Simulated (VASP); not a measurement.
VASP runs on SrSi₂ (space group I4_1/amd) share one base input (PBEsol GGA, plane waves, VASP's PBE PAW potentials (set 64)) and change the settings named in each case.

INCAR:
```
# general
SYSTEM =SrSi2
PREC   =Accurate
ENCUT  =300   # plane-wave cut-off (eV)
LREAL  =F   # projection in real space or not
LASPH  =T   # aspherical one-centre terms

# electronic loop
EDIFF  =1E-6   # SCF stop (eV)
NELM   =100
ALGO   =Normal
LMAXMIX=4   # l cut-off of mixed one-centre charges

# smearing
ISMEAR =-1   # Fermi-Dirac
SIGMA  =0.136   # width (eV)

# functional
GGA    =PS   # PBEsol

# ions
ISIF   =2   # forces and stress, cell fixed

# output
LWAVE  =F
LCHARG =F
```

File POSCAR:
```
SrSi2
7.6512890
 -0.2916603987   0.2916603987   0.9109712102
  0.2916603987  -0.2916603987   0.9109712102
  0.2916603987   0.2916603987  -0.9109712102
Sr Si
2 4
Cartesian
  0.2916603987   0.0000000000   0.4554856051
  0.0000000000   0.0000000000   0.9109712102
  0.0000000000   0.2916603987   0.6076360166
 -0.0000000000   0.0000000000   0.1521504115
 -0.0000000000   0.0000000000   1.6697920089
  0.0000000000   0.2916603987   0.3033351936
```

**KPOINTS**
```
Automatic mesh
0
Gamma
7 7 7
0 0 0
```

POTCAR, in this order: Sr_sv Si (PBE.64 set). Program: vasp_std.

```tsv
change	E(σ→0) (eV/atom)	pressure (GPa)	−TS (eV)
base run	-4.8613	-2.44	-0.1154
GGA removed, POTCAR Sr_sv Si (LDA.64 set)	-5.0408	-4.05	-0.1161
GGA_COMPAT = .FALSE., LNONCOLLINEAR = .TRUE., LSORBIT = .TRUE., MAGMOM = 0.0 0.0 0.0 0.0 0.0 0.0 0.0 0.0 0.0 0.0 0.0 0.0 0.0 0.0 0.0 0.0 0.0 0.0, program vasp_ncl	-4.8906	(withheld)	-0.1154
KPOINTS 2×2×2 Γ-centred mesh	-4.8542	-0.52	-0.1778
```

Question: Complete the blanks.

Answer: 
- GGA_COMPAT = .FALSE., LNONCOLLINEAR = .TRUE., LSORBIT = .TRUE., MAGMOM = 0.0 0.0 0.0 0.0 0.0 0.0 0.0 0.0 0.0 0.0 0.0 0.0 0.0 0.0 0.0 0.0 0.0 0.0, program vasp_ncl, pressure (GPa): -2.45

Energies of different potentials or functionals have different zeros.  At 300 eV the pressure can carry a Pulay error.

Left out are runs that ran out of time, are held back, or changed the cell or the kind of run, fixed moments of cells without a moment, rows past the twelfth, gaps on odd meshes, pressures of charged cells and columns that move by less than the noise.

The structure comes from a computed database's SrSi2 entry; how it stands against other phases isn't given here. The cell was not relaxed at this level, its lattice was scaled by up to 2.5 %.
